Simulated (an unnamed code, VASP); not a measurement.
# AlGa3N4 (ordered alloy, x = 0.75, built in the cubic cell of 8 atoms (invented)) in two plane-wave programs, part 2 of 2

Aim: how closely do two programs agree when they are given the same cell, functional and k mesh? The cell is generated by rule, not measured, and may not be a known phase. The cell is taken from a series of runs on this material, whose earlier steps may have relaxed, scaled, displaced or heated it; both programs get it as it stands.

VASP 6.6.1 and the unnamed code.

So far: Starting point; the unnamed code: relaxation of cell and atoms, r2SCAN.

## (3) VASP: relaxation of cell and atoms, r2SCAN

Level of this step: r2SCAN; plane waves and PAW (Ga_d, Al, N); invented cell (VASP).

The same cell, functional and mesh now go to VASP, with its own data sets.

Lines of VASP's logs that name or quote its potential files are left out.

Contents of INCAR:

```
SYSTEM = AlGa3N4
PREC = Accurate
ENCUT = 660
EDIFF = 1E-07
NELM = 120
ISMEAR = 0
SIGMA = 0.01
LREAL = .FALSE.
ALGO = Normal
METAGGA = R2SCAN
LASPH = .TRUE.
NBANDS = 39
LORBIT = 11
LWAVE = .FALSE.
LCHARG = .FALSE.
ISIF = 3
IBRION = 2
NSW = 80
EDIFFG = -0.005
GGA_COMPAT = .FALSE.
NELMIN = 4
EFERMI = MIDGAP
LMIXTAU = .TRUE.
KPAR = 2
```

Contents of POSCAR:

```
AlGa3N4
1.0
    4.4654510000      0.0000000000      0.0000000000
    0.0000000000      4.4654510000      0.0000000000
    0.0000000000      0.0000000000      4.4654510000
Ga Al N
3 1 4
Direct
    0.0000000000      0.0000000000      0.4999998880
    0.0000000000      0.4999998880      0.0000000000
    0.4999998880      0.0000000000      0.0000000000
    0.4999998880      0.4999998880      0.4999998880
    0.2553518110      0.2553518110      0.7446481890
    0.2553518110      0.7446481890      0.2553518110
    0.7446481890      0.2553518110      0.2553518110
    0.7446481890      0.7446481890      0.7446481890
```

Contents of KPOINTS:

```
Automatic mesh
0
Gamma
4 4 4
0 0 0
```

Potentials, in the order of the species: Ga_d, Al and N (PBE family, release 64).

On the command line:

```sh
mpirun -np 2 vasp_std
```

Numbers of over 12 decimals in the logs are rounded to 6 here.

What it wrote:

```text
[banner, memory and clock lines left out]
running    2 mpi-ranks, on    1 nodes
 distrk:  each k-point on    1 cores,    2 groups
 distr:  one band on    1 cores,    1 groups

 POSCAR found type information on POSCAR GaAlN
 POSCAR found :  3 types and       8 ions
|                                                                             |
|               ----> ADVICE to this user running VASP <----                  |
|                                                                             |
|     You enforced a specific xc type in the INCAR file but a different       |
|     [... a line on the potential file left out ...]
|     I HOPE YOU KNOW WHAT YOU ARE DOING!                                     |
|                                                                             |

 LDA part: xc-table for (None), standard interpolation
 POSCAR, INCAR and KPOINTS ok, starting setup
 FFT: planning ... GRIDC
 FFT: planning ... GRID_SOFT
 FFT: planning ... GRID
 WAVECAR not read
 entering main loop
       N       E                     dE             d eps       ncg     rms          rms(c)
DAV:   1     0.690818393086E+03    0.69082E+03   -0.33951E+04   859   0.321E+03
DAV:   2     0.318360090567E+02   -0.65898E+03   -0.62430E+03   836   0.799E+02
DAV:   3    -0.944401742975E+02   -0.12628E+03   -0.12125E+03   896   0.232E+02
DAV:   4    -0.103827106110E+03   -0.93869E+01   -0.93062E+01  1024   0.662E+01
DAV:   5    -0.104081019117E+03   -0.25391E+00   -0.25348E+00   929   0.112E+01    0.154E+01
DAV:   6    -0.857314833252E+02    0.18350E+02   -0.23250E+01  1305   0.630E+01    0.532E+00
DAV:   7    -0.838823038663E+02    0.18492E+01   -0.43625E+00   829   0.143E+01    0.356E+00
DAV:   8    -0.886689789559E+02   -0.47867E+01   -0.32078E+00  1128   0.166E+01    0.290E+00
DAV:   9    -0.851372207318E+02    0.35318E+01   -0.19126E+00   945   0.108E+01    0.590E-01
DAV:  10    -0.848313325354E+02    0.30589E+00   -0.33766E-01  1057   0.550E+00    0.288E-01
DAV:  11    -0.848079345779E+02    0.23398E-01   -0.83166E-02   878   0.240E+00    0.367E-01
DAV:  12    -0.848463965778E+02   -0.38462E-01   -0.10227E-02   900   0.861E-01    0.280E-01
DAV:  13    -0.848544812731E+02   -0.80847E-02   -0.30566E-03  1082   0.780E-01    0.188E-01
DAV:  14    -0.848625026996E+02   -0.80214E-02   -0.40970E-03   794   0.487E-01    0.875E-02
[...]
DAV:  19    -0.848628626002E+02   -0.45295E-04   -0.36917E-05   939   0.625E-02    0.482E-02
DAV:  20    -0.848628362002E+02    0.26400E-04   -0.29143E-05  1047   0.612E-02    0.465E-02
DAV:  21    -0.848628610837E+02   -0.24883E-04   -0.17253E-05  1072   0.810E-02    0.302E-02
DAV:  22    -0.848628632040E+02   -0.21204E-05   -0.79816E-06  1001   0.211E-02    0.230E-02
DAV:  23    -0.848628653313E+02   -0.21273E-05   -0.95142E-07   870   0.161E-02    0.226E-02
DAV:  24    -0.848628667726E+02   -0.14413E-05   -0.15620E-06  1068   0.316E-02    0.147E-02
DAV:  25    -0.848628676004E+02   -0.82772E-06   -0.10414E-06   846   0.107E-02    0.108E-02
DAV:  26    -0.848628676441E+02   -0.43716E-07   -0.78624E-08   552   0.283E-03
   1 F= -.84862868E+02 E0= -.84862868E+02  d E =-.848629E+02
[...]
2 F= -.84862656E+02 E0= -.84862656E+02  d E =0.211337E-03
[...]
3 F= -.84863944E+02 E0= -.84863944E+02  d E =-.107652E-02
[...]
4 F= -.84863945E+02 E0= -.84863945E+02  d E =-.107720E-02
[...]
5 F= -.84864010E+02 E0= -.84864010E+02  d E =-.651861E-04
 trial-energy change:   -0.000065  1 .order   -0.000079   -0.000206    0.000048
 step:   0.6727(harm=  0.7275)  dis= 0.00063  next Energy=   -84.864016 (dE=-0.714E-04)
 bond charge predicted
       N       E                     dE             d eps       ncg     rms          rms(c)
DAV:   1    -0.848640210905E+02   -0.11055E-04   -0.23150E-03   843   0.330E-01    0.197E-02
DAV:   2    -0.848640171073E+02    0.39832E-05   -0.74405E-05  1028   0.111E-01    0.994E-03
DAV:   3    -0.848640153081E+02    0.17992E-05   -0.11725E-05  1079   0.399E-02    0.307E-03
DAV:   4    -0.848640167707E+02   -0.14626E-05   -0.55579E-06   829   0.196E-02    0.200E-03
DAV:   5    -0.848640172446E+02   -0.47392E-06   -0.71676E-07   791   0.882E-03    0.116E-03
DAV:   6    -0.848640175904E+02   -0.34579E-06   -0.17253E-07   628   0.397E-03    0.568E-04
DAV:   7    -0.848640177232E+02   -0.13276E-06   -0.40714E-08   547   0.195E-03    0.184E-04
DAV:   8    -0.848640177872E+02   -0.64089E-07   -0.10895E-08   425   0.108E-03
   6 F= -.84864018E+02 E0= -.84864018E+02  d E =-.729463E-04
 curvature:  -0.34 expect dE=-0.558E-06 dE for cont linesearch -0.431E-06
 trial: gam=-0.07357 g(F)=  0.786E-06 g(S)=  0.859E-06 ort = 0.174E-04 (trialstep = 0.853E+00)
 search vector abs. value=  0.374E-06
 reached required accuracy - stopping structural energy minimisation
```

From OUTCAR (step 3):

```text
ion  position               nearest neighbor table
   1  0.000  0.000  0.500-   6 1.95   7 1.95   5 1.95   8 1.95
   2  0.000  0.500  0.000-   5 1.95   7 1.95   6 1.95   8 1.95
   3  0.500  0.000  0.000-   5 1.95   6 1.95   7 1.95   8 1.95
   4  0.500  0.500  0.500-   5 1.89   6 1.89   7 1.89   8 1.89
   5  0.255  0.255  0.745-   4 1.89   3 1.95   2 1.95   1 1.95
   6  0.255  0.745  0.255-   4 1.89   3 1.95   1 1.95   2 1.95
   7  0.745  0.255  0.255-   4 1.89   2 1.95   1 1.95   3 1.95
   8  0.745  0.745  0.745-   4 1.89   2 1.95   3 1.95   1 1.95

  LATTYP: Found a simple cubic cell.
 ALAT       =     4.4654510000

 Subroutine GETGRP returns: Found 24 space group operations
 (whereof 24 operations were pure point group operations)

The static configuration has the point symmetry T_d .

 Found     10 irreducible k-points:

   k-points           NKPTS =     10   k-points in BZ     NKDIM =     10   number of bands    NBANDS=     39

   dimension x,y,z NGX =    40 NGY =   40 NGZ =   40
   dimension x,y,z NGXF=    80 NGYF=   80 NGZF=   80

   ENCUT  =  660.0 eV  48.51 Ry    6.96 a.u.   9.35  9.35  9.35*2*pi/ulx,y,z

   NELECT =      62.0000    total number of electrons

 k-points in reciprocal lattice and weights: Automatic mesh
   0.00000000  0.00000000  0.00000000       0.016
   0.25000000  0.00000000  0.00000000       0.094
   0.50000000  0.00000000  0.00000000       0.047
   0.25000000  0.25000000  0.00000000       0.188
   0.50000000  0.25000000  0.00000000       0.188
   0.50000000  0.50000000  0.00000000       0.047
   0.25000000  0.25000000  0.25000000       0.125
   0.50000000  0.25000000  0.25000000       0.188
   0.50000000  0.50000000  0.25000000       0.094
   0.50000000  0.50000000  0.50000000       0.016

 average (electrostatic) potential at core
       1 -67.9589       2 -67.9589       3 -67.9589       4 -75.6400       5 -64.4314
       6 -64.4314       7 -64.4314       8 -64.4314

 E-fermi :   6.5402

 k-point     1 :       0.0000    0.0000    0.0000
  band No.  band energies     occupation
    ...
     27       2.6493      2.00000
     28       2.6493      2.00000
     29       5.1442      2.00000
     30       5.1442      2.00000
     31       5.1442      2.00000
     32       7.9362      0.00000
     33       9.0708      0.00000
     34       9.0708      0.00000
     35       9.0708      0.00000
     36      12.2643      0.00000
    ...

 k-point     2 :       0.2500    0.0000    0.0000
  band No.  band energies     occupation
    ...
     27       2.9446      2.00000
     28       2.9446      2.00000
     29       3.8395      2.00000
     30       4.7325      2.00000
     31       4.7326      2.00000
     32       9.2947      0.00000
     33       9.7581      0.00000
     34      10.2943      0.00000
     35      10.2944      0.00000
     36      12.7141      0.00000
    ...

 k-point     3 :       0.5000    0.0000    0.0000
  band No.  band energies     occupation
    ...
     27       2.2772      2.00000
     28       3.6240      2.00000
     29       3.6240      2.00000
     30       3.9463      2.00000
     31       3.9463      2.00000
     32      10.5738      0.00000
     33      10.6819      0.00000
     34      11.9246      0.00000
     35      11.9246      0.00000
     36      13.5299      0.00000
    ...

  Total       -0.0068923     -0.0068923     -0.0068923     -0.0000000      0.0000000      0.0000000
  in kB       -0.1235635     -0.1235635     -0.1235635     -0.0000000      0.0000000      0.0000000
  external PRESSURE =      -0.1235635 kB  Pullay stress =       0.0000000 kB

  energy-cutoff  :      660.00
  volume of cell :       89.37
      direct lattice vectors                 reciprocal lattice vectors
     4.470904217  0.000000000  0.000000000     0.223668402 -0.000000000 -0.000000000
     0.000000000  4.470904217 -0.000000000    -0.000000000  0.223668402 -0.000000000
     0.000000000  0.000000000  4.470904217    -0.000000000  0.000000000  0.223668402

 POSITION                                       TOTAL-FORCE (eV/Angst)
 -----------------------------------------------------------------------------------
      0.00000      4.47090      2.23545         0.000000     -0.000000     -0.000000
      0.00000      2.23545     -0.00000         0.000000      0.000000     -0.000000
      2.23545      0.00000      0.00000        -0.000000      0.000000     -0.000000
      2.23545      2.23545      2.23545         0.000000      0.000000     -0.000000
      1.14339      1.14339      3.32752         0.001165      0.001165     -0.001165
      1.14339      3.32752      1.14339         0.001165     -0.001165      0.001165
      3.32752      1.14339      1.14339        -0.001165      0.001165      0.001165
      3.32752      3.32752      3.32752        -0.001165     -0.001165     -0.001165
 -----------------------------------------------------------------------------------
    total drift:                                0.000031      0.000031      0.000030

  FREE ENERGIE OF THE ION-ELECTRON SYSTEM (eV)
  ---------------------------------------------------
  free  energy   TOTEN  =       -84.8640177872 eV

  energy  without entropy=      -84.8640177872  energy(sigma->0) =      -84.86401779

 reached required accuracy - stopping structural energy minimisation

 total charge
# of ion       s       p       d       tot
------------------------------------------
    1        0.756   0.884  10.191  11.831
    2        0.756   0.884  10.191  11.831
    3        0.756   0.884  10.191  11.831
    4        0.371   0.447   0.000   0.818
    5        1.228   2.569   0.000   3.797
    6        1.228   2.569   0.000   3.797
    7        1.228   2.569   0.000   3.797
    8        1.228   2.569   0.000   3.797
--------------------------------------------------
tot          7.551  13.373  30.573  51.497

[... 3 further parts left out ...]
```

## (4) Comparison

Known differences besides the potentials themselves: VASP keeps PBE cores, the unnamed code makes them for the functional; fixed occupations in the unnamed code, narrow Gaussian smearing in VASP; the cutoff is 600 eV in the unnamed code and 660 eV in VASP; the unnamed code adds a Pulay correction to the stress that steers its cell, VASP none. Total energies have different zeros and are not compared.

Both answers:

```tsv
quantity	unnamed code	VASP	difference
volume (Å³)	89.04	89.37	-0.37 %
edge a after relaxation, in the typed setting (Å)	4.465	4.471	-0.12 %
```

## (5) What came out

```yaml
difference_in_volume_relaxation_of_cell_and_atoms_r2scan: -0.37 %
```

What this shows: The difference in volume is -0.37 % (relaxation of cell and atoms, r2SCAN), within the 1.2 % picked in this series as the mark of a large difference, as far as the stopping tolerances let one tell. Such differences can come from data sets, numerical settings and the points named under the comparisons, not from the functional's error against experiment.

[Lines on the potential files, build, host, timing and source positions are cut from VASP's logs without a mark.]

[Logs are printed without paths, hosts, clocks, repeated set-up lines and the standing remarks that a program may print on its own settings, such as how far it seeks lower states.]

[Hosts, paths, dates, database ids (printed as entryN), source tags and the programs' standing remarks are cut or masked in the printed files.]

[VASP runs that did not converge can be left out without a line of their own.]
